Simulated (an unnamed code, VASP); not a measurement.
# CdSe: VASP beside the unnamed code, part 3 of 3

One calculation is typed for both programs; each brings its own data sets. How far apart do they land? The cell is taken from a series of runs on this material, whose earlier steps may have relaxed, scaled, displaced or heated it; both programs get it as it stands.

VASP 6.6.1 and the unnamed code.

So far: The structure; the unnamed code: zone-centre phonons, PBEsol, pair 1; VASP: zone-centre phonons, PBEsol, pair 1; Comparison; VASP: zone-centre phonons, PBEsol, pair 2.

## (6) the unnamed code: zone-centre phonons, PBEsol, pair 2

Level of this step: the unnamed code beside VASP: Kohn-Sham DFT, plane waves, PBEsol (unnamed code).

The same cell, functional and mesh now go to the unnamed code, which takes its cutoff from its data sets.

The cell is taken from a series of runs on this material, whose earlier steps may have relaxed, scaled, displaced or heated it; both programs get it as it stands.

Contents of input.yaml:

```yaml
crystal:
  lattice:
    - [4.5359150824, 0.0, 0.0]
    - [-2.2679575412, 3.777132395, 0.0]
    - [0.0, 0.0, 24.4]
  atoms:
    - { symbol: Cd, position: [0.3305016334, 0.6610032668, 0.4098329927] }
    - { symbol: Se, position: [0.6694983666, 0.3389967332, 0.4098391385] }
  periodic: [true, true, false]
kpoints:
  mp_grid: { grid: [9, 9, 1] }
hamiltonian:
  xc: pbesol
  pseudopotentials: { kind: paw, paw: { folder: soft_1 }, xc_functional: pbe }
scf:
  occupations: { method: fixed }
output:
  eigenvalues: true
phonons:
  method: dfpt
```

Started as:

```sh
$ dft run input.yaml --threads 4 --pin off --max-ram 16384MiB --backend cpu --events-out ev --progress --plain --runs-dir out
```

Numbers of over 12 decimals in the logs are rounded to 6 here.

Output:

```text
Warning: the atoms were moved onto the symmetric positions of the space group found under crystal.symmetry.tolerance 1.0e-5 (fractional; no operation is sought that the atoms, as they stand in a round, miss by more than twice it, and no atom is moved by as much as it), and the run uses the moved positions. Before a round's move an operation carried an atom to 1.50e-4 Å from where it should land, the largest such dist [...]
[...]
° read free of the cell's end (the report's vacuum.weakly_bound_levels)
[...]
ASR residual: 9.891e-5 → 0.000e0 eV/Å²; symmetrization residual: 2.644e-5 eV/Å²
  The last average, over the group as it would stand without the narrowing to the FFT grids, took up to 2.512e-6 eV/Å² of the zone centre's force constants
  ASR residual per site (eV/Å²): 4.23e-6 9.89e-5
  Γ frequencies (cm⁻¹): 0.00 0.00 0.00 10.77 196.40 197.96
[...]
[key lines of the parts left out:]
SCF converged after 10 iterations
Free energy (F): -13608.814453 eV
Fermi energy:    -5.774267 eV
```

It took 51 s on 4 threads of Arm Neoverse V1, shared host; peak memory 1.3 GiB.

## (7) Comparison

What differs besides the data sets and the points named for the pairs above, as far as they apply: the data sets hold 36 valence electrons in the unnamed code (on its PAW soft_1 files) and 18 in VASP. Total energies have different zeros and are not compared.

The two programs side by side:

```csv
quantity,unnamed code,VASP,difference
"optical mode 1 (imaginary, printed as negative) (cm⁻¹)",10.8,-12.3,+23.1
optical mode 2 (cm⁻¹),196.4,200.2,-1.90 %
optical mode 3 (cm⁻¹),198.0,201.6,-1.79 %
```

Modes are paired by rising frequency, not by their patterns, so a pair may set unlike modes beside each other; they are those without the splitting of longitudinal modes. Where the cell holds vacuum, a pressure given here is an average over it and none of the material.

## (8) VASP: zone-centre phonons, PBEsol, pair 3

Second derivatives magnify differences that forces hide, and they need a tight electronic threshold.

Contents of INCAR:

```
SYSTEM = CdSe
PREC = Accurate
ENCUT = 500
EDIFF = 1E-08
NELM = 120
ISMEAR = 0
SIGMA = 0.01
LREAL = .FALSE.
ALGO = Normal
GGA = PS
NBANDS = 15
LORBIT = 11
LWAVE = .FALSE.
LCHARG = .FALSE.
ISIF = 2
IBRION = 8
LASPH = .TRUE.
GGA_COMPAT = .FALSE.
EFERMI = MIDGAP
NELMDL = -8
KPAR = 2
```

Contents of POSCAR:

```
CdSe
1.0
    4.3614568100      0.0000000000      0.0000000000
   -2.1807284050      3.9282176906      0.0000000000
    0.0000000000      0.0000000000     24.4000000000
Cd Se
1 1
Direct
    0.3360267084      0.6720534167      0.4098330138
    0.6639732917      0.3279465833      0.4098330138
```

Contents of KPOINTS:

```
Automatic mesh
0
Gamma
9 9 1
0 0 0
```

Potentials, in the order of the species: Cd and Se (PBE family, release 64).

Started as:

```sh
$ mpirun -np 2 vasp_std
```

Output:

```text
[... set-up lines as in an earlier step ...]
 entering main loop
       N       E                     dE             d eps       ncg     rms          rms(c)
DAV:   1     0.145313032783E+03    0.14531E+03   -0.51415E+03   750   0.773E+02
DAV:   2     0.859678715849E+01   -0.13672E+03   -0.12644E+03  1090   0.178E+02
DAV:   3    -0.583448599448E+01   -0.14431E+02   -0.14357E+02   822   0.774E+01
DAV:   4    -0.609601844340E+01   -0.26153E+00   -0.26121E+00   953   0.103E+01
[...]
DAV:  26    -0.551128928607E+01   -0.33911E-07    0.10688E-09   599   0.500E-05    0.815E-06
DAV:  27    -0.551128930381E+01   -0.17739E-07    0.11869E-09   627   0.286E-05    0.867E-06
DAV:  28    -0.551128930799E+01   -0.41848E-08    0.13255E-09   585   0.123E-05
   1 F= -.55112893E+01 E0= -.55112893E+01  d E =0.000000E+00
 Linear response reoptimize wavefunctions to high precision
DAV:   1    -0.551128931027E+01   -0.22749E-08    0.13384E-09   599   0.695E-06
DAV:   2    -0.551128931024E+01    0.33197E-10    0.13441E-09   641   0.172E-06
[...]
RMM:  10    -0.843600806074E-01   -0.19988E-06    0.76338E-09  1345   0.593E-05    0.288E-05
RMM:  11    -0.843602127315E-01   -0.13212E-06    0.26958E-09  1321   0.386E-05    0.790E-06
RMM:  12    -0.843602123707E-01    0.36077E-09   -0.24910E-09  1327   0.113E-05    0.295E-06
 first order change of Fermi-energy  -0.67818E+00
 force on displaced ion       2 direction 2 :  -0.000  -6.885   0.000
 Linear response progress:
  Degree of freedom:   6/  6
       N       E                     dE             d eps       ncg     rms          rms(c)
RMM:   1    -0.106991026034E+00   -0.10699E+00    0.76612E-02  1595   0.121E+00
RMM:   2    -0.106058244234E+00    0.93278E-03   -0.15376E-03  1195   0.222E-01    0.502E-02
RMM:   3    -0.106125681472E+00   -0.67437E-04   -0.62940E-05  1366   0.455E-02    0.305E-02
RMM:   4    -0.106236105738E+00   -0.11042E-03   -0.40427E-05  1408   0.280E-02    0.107E-02
[...]
RMM:  13    -0.106217658170E+00   -0.14952E-06   -0.89546E-10  1431   0.447E-05    0.436E-05
RMM:  14    -0.106217958390E+00   -0.30022E-06   -0.29113E-09  1486   0.958E-05    0.247E-05
RMM:  15    -0.106217950141E+00    0.82489E-08    0.24824E-09  1425   0.233E-05    0.777E-06
 first order change of Fermi-energy   0.22447E-04
 force on displaced ion       2 direction 3 :  -0.000   0.000   0.043
 Linear response finished
```

Hardware: 2 MPI ranks of Intel Xeon Platinum 8259CL at 2.50GHz (Skylake/Cascade Lake), shared host.

OUTCAR, selected parts (step 8):

```text
  Total       -0.5442083     -1.2833159     -0.0031348      0.0000000      0.0000000      0.0000000
  in kB       -2.0857335     -4.9184382     -0.0120143      0.0000000      0.0000000      0.0000000
  external PRESSURE =      -2.3387287 kB  Pullay stress =       0.0000000 kB

 POSITION                                       TOTAL-FORCE (eV/Angst)
 -----------------------------------------------------------------------------------
      0.00000      2.63997      9.99993         0.000000      0.002699      0.000000
      2.18073      1.28825      9.99993         0.000000     -0.002699      0.000000
 -----------------------------------------------------------------------------------
    total drift:                                0.000011      0.000422      0.000002

[... 1 part as in an earlier step ...]

[... 1 further part left out ...]
```

## (9) the unnamed code: zone-centre phonons, PBEsol, pair 3

The same cell, functional and mesh now go to the unnamed code, which takes its cutoff from its data sets.

The cell is taken from a series of runs on this material, whose earlier steps may have relaxed, scaled, displaced or heated it; both programs get it as it stands.

input.yaml, the sections that differ from step 6:

```yaml
crystal:
  lattice:
    - [4.36145681, 0.0, 0.0]
    - [-2.180728405, 3.9282176906, 0.0]
    - [0.0, 0.0, 24.4]
  atoms:
    - { symbol: Cd, position: [0.3360267084, 0.6720534167, 0.4098330138] }
    - { symbol: Se, position: [0.6639732916, 0.3279465833, 0.4098391174] }
  periodic: [true, true, false]
# kpoints, hamiltonian, scf, output, phonons: as in step 6
```

Started as:

```sh
$ dft run input.yaml --threads 4 --pin off --max-ram 16384MiB --backend cpu --events-out ev --progress --plain --runs-dir out
```

Output:

```text
[...]
Crystal: 2 atoms, lattice volume = 418.039 Å³
Basis set: ecut = 420 eV, 8235 PW (Γ), exchange–correlation on 64×64×360 points (8 copies of the dense FFT grid, shifted against one another)
Bands: 22, of which v1, the nominal top of the filled ones, is band 18 counted from 1 (17 counted from 0)
Symmetry: 4 space group operations
[...]
k-point 24: bands = [... 14 lower, -12.8807, -8.9691, -7.5389, -6.0452, -1.7652, -1.1595, 0.0805, 1.1516]
  ° read free of the cell's end (the report's vacuum.weakly_bound_levels)
[...]
ASR residual: 1.098e-4 → 0.000e0 eV/Å²; symmetrization residual: 7.962e-5 eV/Å²
[...]
ASR residual per site (eV/Å²): 6.27e-5 1.10e-4
  Γ frequencies (cm⁻¹): 0.00 0.00 0.00 10.69 197.08 197.28
[...]
[key lines of the parts left out:]
SCF converged after 10 iterations
Free energy (F): -13608.814258 eV
Fermi energy:    -5.760402 eV
```

It took 54 s on 4 threads of Arm Neoverse V1, shared host; peak memory 1.3 GiB.

## (10) Comparison

What differs besides the data sets and the points named for the pairs above, as far as they apply: the data sets hold 36 valence electrons in the unnamed code (on its PAW soft_1 files) and 18 in VASP. Total energies have different zeros and are not compared.

The two programs side by side:

```csv
quantity,unnamed code,VASP,difference
"optical mode 1 (imaginary, printed as negative) (cm⁻¹)",10.7,-13.6,+24.3
optical mode 2 (cm⁻¹),197.1,200.7,-1.82 %
optical mode 3 (cm⁻¹),197.3,201.1,-1.89 %
```

Modes are paired by rising frequency, not by their patterns, so a pair may set unlike modes beside each other; they are those without the splitting of longitudinal modes. Where the cell holds vacuum, a pressure given here is an average over it and none of the material.

## (11) Summary of results

| Quantity | Value |
| --- | --- |
| r.m.s. difference of the optical zone-centre modes, each program's sorted by frequency (zone-centre phonons, PBEsol, pair 1) | 14 cm⁻¹ |
| difference in optical mode 2 to 3 (zone-centre phonons, PBEsol, pair 1) | -1.8 % |
| r.m.s. difference of the optical zone-centre modes, each program's sorted by frequency (zone-centre phonons, PBEsol, pair 2) | 14 cm⁻¹ |
| difference in optical mode 2 (zone-centre phonons, PBEsol, pair 2) | -1.9 % |
| r.m.s. difference of the optical zone-centre modes, each program's sorted by frequency (zone-centre phonons, PBEsol, pair 3) | 14 cm⁻¹ |
| difference in optical mode 3 (zone-centre phonons, PBEsol, pair 3) | -1.9 % |

**Reading.** The r.m.s. difference of the optical zone-centre modes, each program's sorted by frequency is 14 cm⁻¹ (zone-centre phonons, PBEsol, pair 1). The data sets hold unlike numbers of valence electrons (36 in the unnamed code and 18 in VASP), so part of the differences may come from the potentials. Among the rows given in per cent, the largest difference of the zone-centre phonons, PBEsol, pair 1 pair is in optical mode 2 to 3, -1.8 %. What causes the difference of the zone-centre phonons, PBEsol, pair 1 pair stays open here. Among the rows given in per cent, the largest difference of the zone-centre phonons, PBEsol, pair 2 pair is in optical mode 2, -1.9 %. What causes the difference of the zone-centre phonons, PBEsol, pair 2 pair stays open here. Among the rows given in per cent, the largest difference of the zone-centre phonons, PBEsol, pair 3 pair is in optical mode 3, -1.9 %. 2 further pairs of this series are not shown here. How closely two codes agree says nothing of how well the functional describes the real material.

[Lines on the potential files, build, host, timing and source positions are cut from VASP's logs without a mark.]

[Logs are printed without paths, hosts, clocks, repeated set-up lines and the standing remarks that a program may print on its own settings, such as how far it seeks lower states.]

[Hosts, paths, dates, database ids (printed as entryN), source tags and the programs' standing remarks are cut or masked in the printed files.]

[VASP runs that did not converge can be left out without a line of their own.]
